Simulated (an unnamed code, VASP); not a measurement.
Two plane-wave programs on YMgF3

The input INCAR:

```
  PREC = Accurate
  ENCUT = 600
  EDIFF = 1E-6
  ISMEAR = 0
  SIGMA = 0.02
  LREAL = F
  LASPH = T
  NELM = 100
  ALGO = Normal
  ISIF = 3
  LWAVE = F
  LCHARG = F
  GGA = PE
  IBRION = 2
  NSW = 100
  EDIFFG = -0.01
```

Contents of KPOINTS:

```
Automatic mesh
0
Gamma
  6 6 6
```

File POSCAR:

```
YMgF3
1.0
    4.5133404367      0.0000000000      0.0000000000
    0.0000000000      4.5133404367      0.0000000000
    0.0000000000      0.0000000000      4.5133404367
Y Mg F
1 1 3
Direct
    0.5000000000      0.5000000000      0.5000000000
    0.0000000000      0.0000000000      0.0000000000
    0.5000000000      0.5000000000      0.0000000000
    0.5000000000      0.0000000000      0.5000000000
    0.0000000000      0.5000000000      0.5000000000
```

Input for the unnamed code:

```yaml
crystal:
  lattice:
    - [4.5133404367, 0.0, 0.0]
    - [0.0, 4.5133404367, 0.0]
    - [0.0, 0.0, 4.5133404367]
  atoms:
    - { symbol: "Y", position: [0.5, 0.5, 0.5] }
    - { symbol: Mg, position: [0.0, 0.0, 0.0] }
    - { symbol: F, position: [0.5, 0.5, 0.0] }
    - { symbol: F, position: [0.5, 0.0, 0.5] }
    - { symbol: F, position: [0.0, 0.5, 0.5] }
basis:
  ecutwfc: 420
kpoints:
  mp_grid: { grid: [6, 6, 6] }
hamiltonian:
  xc: pbe
scf:
  occupations: { method: gaussian, width: 0.02 }
output:
  forces: true
  stress: true
  eigenvalues: true
  write_density: true
  write_potential: true
  elf: true
  volumetric_format: npy
relax:
  adjacent_minimum: "off"
  f_tol: 0.01
  max_steps: 80
  cell: { stress_tol: 0.05 }
```

Change from the starting cell: species swapped into the RbBiO3 type (Pm-3m, No. 221).

Alike in both runs: task relaxation of cell and atoms; functional PBE; k mesh 6 × 6 × 6; occupations gaussian, width 0.02 eV; no spin polarisation.

|  | VASP | unnamed code |
| --- | --- | --- |
| version | VASP 6.6.1 | unnamed code |
| potentials or method | VASP PAW PBE potentials, release 64 (Y_sv, Mg, F) | scalar-relativistic, plane waves, PAW |
| plane-wave cutoff (eV) | 600 | 420 |
| valence electrons in the cell | 34 | 42 |

The unnamed code gave:

* gap on the k mesh at the Fermi level, each at its own relaxed structure (eV): 0.83
* relaxed volume (Å³/atom): 18.39
* relaxed cell length with the largest relative difference (Å): 4.513

Task: Estimate VASP's values.

Result: gap on the k mesh at the Fermi level, each at its own relaxed structure (eV): 0.81; relaxed volume (Å³/atom): 18.32; relaxed cell length with the largest relative difference (Å): 4.507.

The two sets of potentials don't hold the same shells in valence.

A k mesh can miss the band edges.

Time and hardware:

- unnamed code: 8.1 s of wall time on 1 thread of an Arm Neoverse V1, started by `dft run input.yaml --threads 1 --pin off --max-ram 2048MiB --backend cpu --events-out ev --progress --plain --runs-dir out`.

Each run was timed once on a host shared with other jobs, which can slow it. The unnamed code's time covers its whole relaxation, of 2 steps. The unnamed code was a development build.
